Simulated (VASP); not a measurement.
These are PBE GGA, VASP's PBE PAW potentials (set 64) (plane waves; VASP 6.6.1) values and carry that method's errors.

VASP ran on this input.

POSCAR:
```
Zr(001) slab
1
    3.2298235295     0.0000000000     0.0000000000
   -1.6149117648     2.7971091721     0.0000000000
    0.0000000000     0.0000000000    30.6375385145
Zr
6
Direct
  0.6666670000   0.3333330000   0.3719801568
  0.3333330000   0.6666670000   0.2927016070
  0.6666670000   0.3333330000   0.5421403982
  0.3333330000   0.6666670000   0.4578596018
  0.6666670000   0.3333330000   0.7072983930
  0.3333330000   0.6666670000   0.6280198432
```

### KPOINTS
```
Regular mesh
0
gamma
  10 10 1
```

**INCAR**
```
SYSTEM = Zr(001) slab
PREC = Normal
ENCUT = 400
EDIFF = 1E-6
NELM = 100
ALGO = Normal
LREAL = .FALSE.
LASPH = .TRUE.
ISMEAR = 1
SIGMA = 0.1
GGA = PE
LMAXMIX = 4
LWAVE = .FALSE.
LCHARG = .FALSE.
NELMIN = 4
LDIPOL = .TRUE.
IDIPOL = 3
DIPOL = 0.5 0.5 0.5
LVHAR = .TRUE.
LORBIT = 11
```

POTCAR, in this order: Zr_sv (PBE.64 set). Program: vasp_std. Read from the step before: WAVECAR.

What VASP printed:

File OSZICAR:
```
       N       E                     dE             d eps       ncg     rms          rms(c)
DAV:   1    -0.493082537180E+02   -0.49308E+02   -0.26308E-03  1513   0.165E-01    0.910E-02
DAV:   2    -0.493216352381E+02   -0.13382E-01   -0.98951E-02  1574   0.914E-01    0.513E-01
DAV:   3    -0.493078265262E+02    0.13809E-01   -0.77895E-02  1772   0.935E-01    0.530E-02
DAV:   4    -0.493077734863E+02    0.53040E-04   -0.15826E-03  1586   0.161E-01    0.670E-03
DAV:   5    -0.493077809923E+02   -0.75061E-05   -0.76654E-05  1600   0.279E-02    0.347E-03
DAV:   6    -0.493077812556E+02   -0.26321E-06   -0.32994E-06  1234   0.584E-03
   1 F= -.49307781E+02 E0= -.49309762E+02  d E =0.594074E-02
```

### OUTCAR
```
------------------------ aborting loop because EDIFF is reached ----------------------------------------
  FORCE on cell =-STRESS in cart. coord.  units (eV):
  Direction    XX          YY          ZZ          XY          YZ          ZX
  --------------------------------------------------------------------------------------
  Total       -0.9144448     -0.9144448     -0.5144507      0.0000000      0.0000000     -0.0000000
  in kB       -5.2932940     -5.2932938     -2.9779149      0.0000000      0.0000000     -0.0000000
  external PRESSURE =      -4.5215009 kB  Pullay stress =       0.0000000 kB
  volume of cell :      276.78
      direct lattice vectors                 reciprocal lattice vectors
     3.229823529  0.000000000  0.000000000     0.309614439  0.178755983  0.000000000
    -1.614911765  2.797109172  0.000000000     0.000000000  0.357511966  0.000000000
     0.000000000  0.000000000 30.637538515     0.000000000  0.000000000  0.032639698
 POSITION                                       TOTAL-FORCE (eV/Angst)
 -----------------------------------------------------------------------------------
      1.61491      0.93237     11.39656         0.000000     -0.000000     -0.017014
     -0.00000      1.86474      8.96766        -0.000000      0.000000      0.026701
      1.61491      0.93237     16.60985        -0.000000      0.000000     -0.025189
     -0.00000      1.86474     14.02769         0.000000     -0.000000      0.025189
      1.61491      0.93237     21.66988         0.000000      0.000000     -0.026701
     -0.00000      1.86474     19.24098         0.000000      0.000000      0.017014
 -----------------------------------------------------------------------------------
    total drift:                                0.000000      0.000000      0.000000
  FREE ENERGIE OF THE ION-ELECTRON SYSTEM (eV)
  ---------------------------------------------------
  free  energy   TOTEN  =       -49.3077812556 eV

  energy  without entropy=      -49.3137219978  energy(sigma->0) =      -49.30976150

 total charge

# of ion       s       p       d       tot
------------------------------------------
    1        2.235   5.963   1.640   9.839
    2        2.246   5.933   1.637   9.816
    3        2.232   5.959   1.619   9.809
    4        2.232   5.959   1.619   9.809
    5        2.246   5.933   1.637   9.816
    6        2.235   5.963   1.640   9.839
--------------------------------------------------
tot         13.426  35.710   9.791  58.927
```
(Selected blocks of OUTCAR.)

**OUTCAR**
```
 val. band max:        2.5657249176   @ k =   0.2000   0.0000   0.0000

 cond. band min:       2.5751310330   @ k =   0.2000   0.0000   0.0000


 Fermi energy:         2.5682610854

 k-point     1 :       0.0000    0.0000    0.0000
  band No.  band energies     occupation
      1     -46.4232      2.00000
      2     -46.4232      2.00000
      3     -46.2408      2.00000
      4     -46.1709      2.00000
      5     -46.0797      2.00000
      6     -46.0741      2.00000
      7     -24.8024      2.00000
      8     -24.7591      2.00000
      9     -24.5612      2.00000
     10     -24.2197      2.00000
     11     -24.0526      2.00000
     12     -24.0526      2.00000
     13     -24.0526      2.00000
     14     -24.0526      2.00000
     15     -23.9367      2.00000
     16     -23.8846      2.00000
     17     -23.8845      2.00000
     18     -23.8241      2.00000
     19     -23.8222      2.00000
     20     -23.8222      2.00000
     21     -23.7526      2.00000
     22     -23.7526      2.00000
     23     -23.7459      2.00000
     24     -23.7459      2.00000
     25      -2.8821      2.00000
     26      -2.3939      2.00000
     27      -1.7101      2.00000
     28      -1.0160      2.00000
     29      -0.6164      2.00000
     30      -0.4605      2.00000
     31       2.3272      2.00342
     32       2.4632      2.05926
     33       2.9297     -0.00000
     34       2.9838     -0.00000
     35       3.2837     -0.00000
     36       3.2837     -0.00000
     37       3.2890     -0.00000
     38       3.2890     -0.00000
     39       3.3477     -0.00000
     40       3.3838     -0.00000
     41       3.3838     -0.00000
     42       3.4389     -0.00000
     43       3.4389     -0.00000

 k-point     2 :       0.1000    0.0000    0.0000
  band No.  band energies     occupation
      1     -46.4144      2.00000
      2     -46.4144      2.00000
      3     -46.2308      2.00000
      4     -46.1636      2.00000
      5     -46.0730      2.00000
...
```

The cell is a thin slab with vacuum, built from Zr (hcp): (001) face.
